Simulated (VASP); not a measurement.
# How number of MPI ranks and precision settings change a VASP run on GeSb4Te7, part 2 of 3

A convergence test on GeSb4Te7: the number of MPI ranks and precision settings. The series runs use PBE. The start is a computed cell from the Materials Project.

VASP 6.6.1; PBE; plane waves and PAW (Ge_d, Sb, Te).

Still holding for the runs below: Spin-orbit coupling is off here; with elements this heavy it splits and shifts levels by tenths of an eV or more.

So far. Step 4 (Number of MPI ranks: 4 ranks): Against the first of the series the energy stays within 0.01 meV an atom and the pressure within 0.01 GPa, after 16 cycles in 29 s.

**5. Number of MPI ranks: 8 ranks**

INCAR

```
SYSTEM = GeSb4Te7
PREC = Accurate
ENCUT = 410
EDIFF = 1E-06
NELM = 100
ISMEAR = -1
SIGMA = 0.05
LREAL = .FALSE.
ALGO = Normal
GGA = PE
NBANDS = 50
LORBIT = 11
LWAVE = .FALSE.
LCHARG = .FALSE.
KPAR = 4
NCORE = 2
ISIF = 2
```

POSCAR

```
GeSb4Te7
1.0
    4.2893002584      0.0000000000      0.0000000000
   -2.1446501292      3.7146429882      0.0000000000
    0.0000000000      0.0000000000     24.6377784500
Ge Sb Te
1 4 7
Direct
    0.0000000000      0.0000000000      0.5000000000
    0.6666666700      0.3333333300      0.9188986200
    0.3333333300      0.6666666700      0.3497515000
    0.3333333300      0.6666666700      0.0811013800
    0.6666666700      0.3333333300      0.6502485000
    0.3333333300      0.6666666700      0.8497318700
    0.6666666700      0.3333333300      0.1502681300
    0.0000000000      0.0000000000      0.7189782900
    0.6666666700      0.3333333300      0.4313943000
    0.3333333300      0.6666666700      0.5686057000
    0.0000000000      0.0000000000      0.0000000000
    0.0000000000      0.0000000000      0.2810217100
```

KPOINTS

```
Automatic mesh
0
Gamma
6 6 1
0 0 0
```

Potentials, in the order of the species: Ge_d, Sb and Te (PBE family, release 64).

Started as:

```bash
> mpirun -np 8 vasp_std
```

Log:

```text
[banner, memory and clock lines left out]
running    8 mpi-ranks, on    1 nodes
[...]
LDA part: xc-table for (Slater+PW92), standard interpolation
 POSCAR, INCAR and KPOINTS ok, starting setup
[...]
entering main loop
       N       E                     dE             d eps       ncg     rms          rms(c)
[... 1 cycle as in an earlier step ...]
DAV:   2     0.308692337898E+02   -0.45634E+03   -0.43285E+03   772   0.262E+02
DAV:   3    -0.400576013507E+02   -0.70927E+02   -0.67315E+02   828   0.110E+02
DAV:   4    -0.447158728386E+02   -0.46583E+01   -0.45430E+01   848   0.303E+01
DAV:   5    -0.448882210141E+02   -0.17235E+00   -0.17168E+00  1036   0.587E+00    0.125E+01
[...]
DAV:  14    -0.445604462530E+02   -0.34757E-06   -0.25861E-05   984   0.265E-02    0.183E-02
DAV:  15    -0.445604482758E+02   -0.20228E-05   -0.23077E-05   880   0.190E-02    0.722E-03
DAV:  16    -0.445604484950E+02   -0.21918E-06   -0.11798E-06   488   0.455E-03
   1 F= -.44560448E+02 E0= -.44560313E+02  d E =-.271453E-03
```

Wall time 21 s (8 MPI ranks of Intel Xeon 6975P-C (Granite Rapids), shared host); peak memory 2.2 GiB.

Parts of OUTCAR (step 5):

```text
  Total        1.7575180      1.7575180      1.5024794     -0.0000000      0.0000000      0.0000000
  in kB        7.1730735      7.1730735      6.1321680     -0.0000000      0.0000000      0.0000000
  external PRESSURE =       6.8261050 kB  Pullay stress =       0.0000000 kB

 POSITION                                       TOTAL-FORCE (eV/Angst)
 -----------------------------------------------------------------------------------
      0.00000      0.00000     12.31889         0.000000      0.000000     -0.000000
      2.14465      1.23821     22.63962         0.000000      0.000000      0.114953
     -0.00000      2.47643      8.61710        -0.000000      0.000000      0.067741
     -0.00000      2.47643      1.99816        -0.000000      0.000000     -0.114953
      2.14465      1.23821     16.02068         0.000000     -0.000000     -0.067741
     -0.00000      2.47643     20.93551         0.000000      0.000000     -0.138738
      2.14465      1.23821      3.70227        -0.000000     -0.000000      0.138738
      0.00000      0.00000     17.71403         0.000000      0.000000      0.140150
      2.14465      1.23821     10.62860        -0.000000     -0.000000      0.009323
     -0.00000      2.47643     14.00918         0.000000      0.000000     -0.009323
      0.00000      0.00000      0.00000         0.000000      0.000000     -0.000000
      0.00000      0.00000      6.92375         0.000000     -0.000000     -0.140150
 -----------------------------------------------------------------------------------
    total drift:                                0.000000     -0.000000      0.000000

  FREE ENERGIE OF THE ION-ELECTRON SYSTEM (eV)
  ---------------------------------------------------
  free  energy   TOTEN  =       -44.5604484950 eV

  energy  without entropy=      -44.5601770424  energy(sigma->0) =      -44.56031277

[... 2 parts as in an earlier step ...]

[... 1 further part left out ...]
[key lines of the parts left out:]
E-fermi :   6.0511
```

Against the first of the series the energy stays within 0.01 meV an atom and the pressure within 0.01 GPa, after 16 cycles in 21 s.

**6. The number of MPI ranks series as a table**

This step: convergence of PBE results with the layout; plane waves and PAW (VASP 6.6.1).

Derived from the runs above.

Differences are taken from the run with 1 ranks. Results of the series, by row:

| setting | status | energy less the reference (meV/atom) | pressure (GPa) | largest force difference (meV/Å) | gap (eV) | SCF cycles | wall time (s) |
| --- | --- | --- | --- | --- | --- | --- | --- |
| 1 ranks | converged | 0 | 0.6826 | 0 | 0.5822 | 16 | 71 |
| 2 ranks | converged | 0 | 0.6826 | 0 | 0.5822 | 16 | 47 |
| 4 ranks | converged | 0 | 0.6826 | 0 | 0.5822 | 16 | 29 |
| 8 ranks | converged | 0 | 0.6826 | 0 | 0.5822 | 16 | 21 |

**7. Precision settings: PREC = Low**

This step: PBE; plane waves and PAW (Ge_d, Sb, Te) (VASP 6.6.1).

PREC sets the FFT grids, and LREAL, ADDGRID and LASPH trade speed for accuracy.

Changes to INCAR since step 5:

```diff
@@ -1,3 +1,3 @@
 SYSTEM = GeSb4Te7
-PREC = Accurate
+PREC = Low
 ENCUT = 410
```

POSCAR is that of step 5.

KPOINTS is that of step 5.

Started as:

```bash
> mpirun -np 8 vasp_std
```

Log:

```text
[... set-up lines as in an earlier step ...]
 entering main loop
       N       E                     dE             d eps       ncg     rms          rms(c)
DAV:   1     0.487205900983E+03    0.48721E+03   -0.23895E+04   726   0.129E+03
DAV:   2     0.308610158890E+02   -0.45634E+03   -0.43285E+03   772   0.262E+02
DAV:   3    -0.400661835436E+02   -0.70927E+02   -0.67315E+02   828   0.110E+02
DAV:   4    -0.447243604995E+02   -0.46582E+01   -0.45429E+01   848   0.303E+01
DAV:   5    -0.448966365974E+02   -0.17228E+00   -0.17160E+00  1028   0.588E+00    0.125E+01
DAV:   6    -0.445529882010E+02    0.34365E+00   -0.64700E-01   968   0.322E+00    0.851E+00
DAV:   7    -0.446619600255E+02   -0.10897E+00   -0.89390E-01   864   0.404E+00    0.198E+00
DAV:   8    -0.445857954583E+02    0.76165E-01   -0.45889E-01   936   0.345E+00    0.119E+00
DAV:   9    -0.445705250338E+02    0.15270E-01   -0.68589E-02   874   0.127E+00    0.802E-01
DAV:  10    -0.445713469230E+02   -0.82189E-03   -0.29916E-02   856   0.522E-01    0.412E-01
DAV:  11    -0.445715333097E+02   -0.18639E-03   -0.18659E-03   966   0.225E-01    0.140E-01
DAV:  12    -0.445716388674E+02   -0.10556E-03   -0.12087E-03   920   0.149E-01    0.659E-02
DAV:  13    -0.445716412092E+02   -0.23418E-05   -0.17676E-04   872   0.522E-02    0.364E-02
DAV:  14    -0.445716416453E+02   -0.43611E-06   -0.25431E-05   984   0.265E-02    0.180E-02
DAV:  15    -0.445716437265E+02   -0.20812E-05   -0.22990E-05   880   0.190E-02    0.716E-03
DAV:  16    -0.445716439451E+02   -0.21859E-06   -0.11593E-06   488   0.451E-03
   1 F= -.44571644E+02 E0= -.44571508E+02  d E =-.271093E-03
```

The job ended after 12 s (8 MPI ranks; peak memory 1.3 GiB; 91 s of CPU time).

OUTCAR, selected parts (step 7):

```text
   NELECT =      76.0000    total number of electrons

 E-fermi :   6.0514

 k-point     1 :       0.0000    0.0000    0.0000
  band No.  band energies     occupation
    ...
     34       4.7788      2.00000
     35       4.8098      2.00000
     36       4.8099      2.00000
     37       5.5777      1.99985
     38       5.7422      1.99589
     39       6.3244      0.00847
     40       6.3792      0.00284
     41       6.4807      0.00037
     42       6.4808      0.00037
     43       6.5892      0.00004
    ...

  Total        1.8239505      1.8239505      1.6216967      0.0000000      0.0000000      0.0000000
  in kB        7.4442091      7.4442091      6.6187374      0.0000000      0.0000000      0.0000000
  external PRESSURE =       7.1690519 kB  Pullay stress =       0.0000000 kB

 POSITION                                       TOTAL-FORCE (eV/Angst)
 -----------------------------------------------------------------------------------
      0.00000      0.00000     12.31889        -0.000000      0.000000      0.000000
      2.14465      1.23821     22.63962        -0.000000     -0.000000      0.115709
     -0.00000      2.47643      8.61710        -0.000000      0.000000      0.067198
     -0.00000      2.47643      1.99816        -0.000000      0.000000     -0.115709
      2.14465      1.23821     16.02068         0.000000      0.000000     -0.067198
     -0.00000      2.47643     20.93551         0.000000      0.000000     -0.138588
      2.14465      1.23821      3.70227        -0.000000      0.000000      0.138588
      0.00000      0.00000     17.71403        -0.000000     -0.000000      0.140736
      2.14465      1.23821     10.62860        -0.000000     -0.000000      0.007693
     -0.00000      2.47643     14.00918         0.000000      0.000000     -0.007693
      0.00000      0.00000      0.00000        -0.000000      0.000000      0.000000
      0.00000      0.00000      6.92375         0.000000      0.000000     -0.140736
 -----------------------------------------------------------------------------------
    total drift:                                0.000000      0.000000      0.000000

  FREE ENERGIE OF THE ION-ELECTRON SYSTEM (eV)
  ---------------------------------------------------
  free  energy   TOTEN  =       -44.5716439451 eV

  energy  without entropy=      -44.5713728524  energy(sigma->0) =      -44.57150840

[... 7 parts as in an earlier step ...]

[... 10 further parts left out ...]
```

This step gave:

| Property | Result |
| --- | --- |
| free energy (TOTEN) | -44.57 eV |
| energy at zero smearing | -44.57 eV |
| pressure | 0.7169 GPa |

The series starts at -3.7143 eV an atom and 0.72 GPa, after 16 cycles in 12 s.

**8. Precision settings: PREC = Medium**

Changes to INCAR since step 7:

```diff
@@ -1,3 +1,3 @@
 SYSTEM = GeSb4Te7
-PREC = Low
+PREC = Medium
 ENCUT = 410
```

POSCAR is that of step 7.

KPOINTS is that of step 7.

Started as:

```bash
> mpirun -np 8 vasp_std
```

Log:

```text
[... set-up lines as in an earlier step ...]
 entering main loop
       N       E                     dE             d eps       ncg     rms          rms(c)
DAV:   1     0.487210754507E+03    0.48721E+03   -0.23895E+04   726   0.129E+03
DAV:   2     0.308687910139E+02   -0.45634E+03   -0.43285E+03   772   0.262E+02
DAV:   3    -0.400581853460E+02   -0.70927E+02   -0.67315E+02   828   0.110E+02
DAV:   4    -0.447164647610E+02   -0.46583E+01   -0.45431E+01   848   0.303E+01
[...]
DAV:  14    -0.445615348858E+02   -0.32145E-06   -0.25818E-05   984   0.265E-02    0.182E-02
DAV:  15    -0.445615369153E+02   -0.20296E-05   -0.23088E-05   880   0.190E-02    0.722E-03
DAV:  16    -0.445615371366E+02   -0.22128E-06   -0.11741E-06   512   0.455E-03
   1 F= -.44561537E+02 E0= -.44561401E+02  d E =-.271382E-03
```

Wall time 12 s (8 MPI ranks); peak memory 1.5 GiB; 88 s of CPU time.

OUTCAR, selected parts (step 8):

```text
  Total        1.7915919      1.7915919      1.5307900     -0.0000000     -0.0000000      0.0000000
  in kB        7.3121418      7.3121418      6.2477137     -0.0000000     -0.0000000      0.0000000
  external PRESSURE =       6.9573325 kB  Pullay stress =       0.0000000 kB

 POSITION                                       TOTAL-FORCE (eV/Angst)
 -----------------------------------------------------------------------------------
      0.00000      0.00000     12.31889        -0.000000      0.000000      0.000000
      2.14465      1.23821     22.63962         0.000000      0.000000      0.115039
     -0.00000      2.47643      8.61710         0.000000     -0.000000      0.067943
     -0.00000      2.47643      1.99816         0.000000     -0.000000     -0.115039
      2.14465      1.23821     16.02068        -0.000000      0.000000     -0.067943
     -0.00000      2.47643     20.93551         0.000000      0.000000     -0.138074
      2.14465      1.23821      3.70227         0.000000      0.000000      0.138074
      0.00000      0.00000     17.71403        -0.000000      0.000000      0.140414
      2.14465      1.23821     10.62860        -0.000000     -0.000000      0.008232
     -0.00000      2.47643     14.00918        -0.000000      0.000000     -0.008232
      0.00000      0.00000      0.00000        -0.000000      0.000000      0.000000
      0.00000      0.00000      6.92375         0.000000     -0.000000     -0.140414
 -----------------------------------------------------------------------------------
    total drift:                               -0.000000     -0.000000      0.000000

  FREE ENERGIE OF THE ION-ELECTRON SYSTEM (eV)
  ---------------------------------------------------
  free  energy   TOTEN  =       -44.5615371366 eV

  energy  without entropy=      -44.5612657543  energy(sigma->0) =      -44.56140145

[... 2 parts as in an earlier step ...]

[... 1 further part left out ...]
[key lines of the parts left out:]
E-fermi :   6.0512
```

Against the first of the series the energy moves by +0.84 meV an atom and the pressure by -0.02 GPa, after 16 cycles in 12 s.

**9. Precision settings: PREC = Normal**

Changes to INCAR since step 8:

```diff
@@ -1,3 +1,3 @@
 SYSTEM = GeSb4Te7
-PREC = Medium
+PREC = Normal
 ENCUT = 410
```

POSCAR is that of step 8.

KPOINTS is that of step 8.

Started as:

```bash
> mpirun -np 8 vasp_std
```

Log:

```text
[... set-up lines as in an earlier step ...]
 entering main loop
       N       E                     dE             d eps       ncg     rms          rms(c)
DAV:   1     0.487210821036E+03    0.48721E+03   -0.23895E+04   726   0.129E+03
DAV:   2     0.308691708643E+02   -0.45634E+03   -0.43285E+03   772   0.262E+02
DAV:   3    -0.400577152113E+02   -0.70927E+02   -0.67315E+02   828   0.110E+02
DAV:   4    -0.447159936135E+02   -0.46583E+01   -0.45431E+01   848   0.303E+01
[...]
DAV:  14    -0.445606370913E+02   -0.39277E-06   -0.25570E-05   984   0.266E-02    0.181E-02
DAV:  15    -0.445606391026E+02   -0.20113E-05   -0.22904E-05   880   0.190E-02    0.714E-03
DAV:  16    -0.445606393195E+02   -0.21690E-06   -0.11670E-06   512   0.453E-03
   1 F= -.44560639E+02 E0= -.44560504E+02  d E =-.271431E-03
```

The job ended after 13 s (8 MPI ranks; peak memory 1.7 GiB).

OUTCAR, selected parts (step 9):

```text
  Total        1.7602760      1.7602760      1.4965461      0.0000000      0.0000000      0.0000000
  in kB        7.1843301      7.1843301      6.1079521      0.0000000      0.0000000      0.0000000
  external PRESSURE =       6.8255374 kB  Pullay stress =       0.0000000 kB

 POSITION                                       TOTAL-FORCE (eV/Angst)
 -----------------------------------------------------------------------------------
      0.00000      0.00000     12.31889         0.000000      0.000000      0.000000
      2.14465      1.23821     22.63962        -0.000000      0.000000      0.114980
     -0.00000      2.47643      8.61710        -0.000000      0.000000      0.067748
     -0.00000      2.47643      1.99816         0.000000      0.000000     -0.114980
      2.14465      1.23821     16.02068         0.000000     -0.000000     -0.067748
     -0.00000      2.47643     20.93551        -0.000000     -0.000000     -0.138630
      2.14465      1.23821      3.70227         0.000000      0.000000      0.138630
      0.00000      0.00000     17.71403         0.000000     -0.000000      0.140339
      2.14465      1.23821     10.62860         0.000000     -0.000000      0.009169
     -0.00000      2.47643     14.00918         0.000000      0.000000     -0.009169
      0.00000      0.00000      0.00000         0.000000      0.000000      0.000000
      0.00000      0.00000      6.92375         0.000000      0.000000     -0.140339
 -----------------------------------------------------------------------------------
    total drift:                                0.000000     -0.000000      0.000000

  FREE ENERGIE OF THE ION-ELECTRON SYSTEM (eV)
  ---------------------------------------------------
  free  energy   TOTEN  =       -44.5606393195 eV

  energy  without entropy=      -44.5603678889  energy(sigma->0) =      -44.56050360

[... 2 parts as in an earlier step ...]

[... 1 further part left out ...]
[key lines of the parts left out:]
E-fermi :   6.0511
```

Against the first of the series the energy moves by +0.92 meV an atom and the pressure by -0.03 GPa, after 16 cycles in 13 s.

**10. Precision settings: PREC = Single**

Changes to INCAR since step 9:

```diff
@@ -1,3 +1,3 @@
 SYSTEM = GeSb4Te7
-PREC = Normal
+PREC = Single
 ENCUT = 410
```

POSCAR is that of step 9.

KPOINTS is that of step 9.

Started as:

```bash
> mpirun -np 8 vasp_std
```

Log:

```text
[... set-up lines as in an earlier step ...]
 entering main loop
       N       E                     dE             d eps       ncg     rms          rms(c)
DAV:   1     0.487210285321E+03    0.48721E+03   -0.23895E+04   726   0.129E+03
DAV:   2     0.308676706908E+02   -0.45634E+03   -0.43285E+03   772   0.262E+02
DAV:   3    -0.400594620331E+02   -0.70927E+02   -0.67315E+02   828   0.110E+02
DAV:   4    -0.447177445126E+02   -0.46583E+01   -0.45431E+01   848   0.303E+01
[...]
DAV:  14    -0.445633829552E+02   -0.31890E-06   -0.25806E-05   984   0.265E-02    0.182E-02
DAV:  15    -0.445633849928E+02   -0.20376E-05   -0.23108E-05   880   0.190E-02    0.722E-03
DAV:  16    -0.445633852127E+02   -0.21992E-06   -0.11740E-06   488   0.455E-03
   1 F= -.44563385E+02 E0= -.44563250E+02  d E =-.271315E-03
```

Elapsed: 17 s, on 8 MPI ranks; peak memory 1.5 GiB; 2 min of CPU time.

From OUTCAR (step 10):

```text
  Total        1.7898569      1.7898569      1.5071243     -0.0000000      0.0000000      0.0000000
  in kB        7.3050604      7.3050604      6.1511256     -0.0000000      0.0000000      0.0000000
  external PRESSURE =       6.9204155 kB  Pullay stress =       0.0000000 kB

 POSITION                                       TOTAL-FORCE (eV/Angst)
 -----------------------------------------------------------------------------------
      0.00000      0.00000     12.31889        -0.000000      0.000000     -0.000000
      2.14465      1.23821     22.63962        -0.000000      0.000000      0.115202
     -0.00000      2.47643      8.61710        -0.000000      0.000000      0.067372
     -0.00000      2.47643      1.99816         0.000000      0.000000     -0.115202
      2.14465      1.23821     16.02068        -0.000000     -0.000000     -0.067372
     -0.00000      2.47643     20.93551        -0.000000     -0.000000     -0.139126
      2.14465      1.23821      3.70227         0.000000      0.000000      0.139126
      0.00000      0.00000     17.71403        -0.000000      0.000000      0.139098
      2.14465      1.23821     10.62860         0.000000      0.000000      0.008547
     -0.00000      2.47643     14.00918         0.000000      0.000000     -0.008547
      0.00000      0.00000      0.00000        -0.000000      0.000000     -0.000000
      0.00000      0.00000      6.92375         0.000000     -0.000000     -0.139098
 -----------------------------------------------------------------------------------
    total drift:                               -0.000000     -0.000000      0.000000

  FREE ENERGIE OF THE ION-ELECTRON SYSTEM (eV)
  ---------------------------------------------------
  free  energy   TOTEN  =       -44.5633852127 eV

  energy  without entropy=      -44.5631138982  energy(sigma->0) =      -44.56324956

[... 2 parts as in an earlier step ...]

[... 1 further part left out ...]
[key lines of the parts left out:]
E-fermi :   6.0512
```

Against the first of the series the energy moves by +0.69 meV an atom and the pressure by -0.02 GPa, after 16 cycles in 17 s.

**11. Precision settings: PREC = Accurate**

Changes to INCAR since step 10:

```diff
@@ -1,3 +1,3 @@
 SYSTEM = GeSb4Te7
-PREC = Single
+PREC = Accurate
 ENCUT = 410
```

POSCAR is that of step 10.

KPOINTS is that of step 10.

Started as:

```bash
> mpirun -np 8 vasp_std
```

Log:

```text
[... set-up lines as in an earlier step ...]
 entering main loop
       N       E                     dE             d eps       ncg     rms          rms(c)
[... 16 cycles as in an earlier step ...]
   1 F= -.44560448E+02 E0= -.44560313E+02  d E =-.271453E-03
```

Elapsed: 22 s, on 8 MPI ranks; peak memory 2.2 GiB; 2.7 min of CPU time.

From OUTCAR (step 11):

```text
[... 6 parts as in an earlier step ...]

[... 1 further part left out ...]
[key lines of the parts left out:]
E-fermi :   6.0511
```

Against the first of the series the energy moves by +0.93 meV an atom and the pressure by -0.03 GPa, after 16 cycles in 22 s.

(Part 2 of 3 ends here.)

[Lines on the potential files, build, host, timing and source positions are cut from VASP's logs without a mark.]

[Logs are printed without paths, hosts, clocks, repeated set-up lines and the standing remarks that a program may print on its own settings, such as how far it seeks lower states.]

[Hosts, paths, dates, database ids (printed as entryN), source tags and the programs' standing remarks are cut or masked in the printed files.]

[A measured line is paired with the nearest computed mode of its activity, which favours agreement.]

[In band tables of VASP the shares of atoms and orbitals are scaled to a sum of 1 inside the atoms' spheres.]
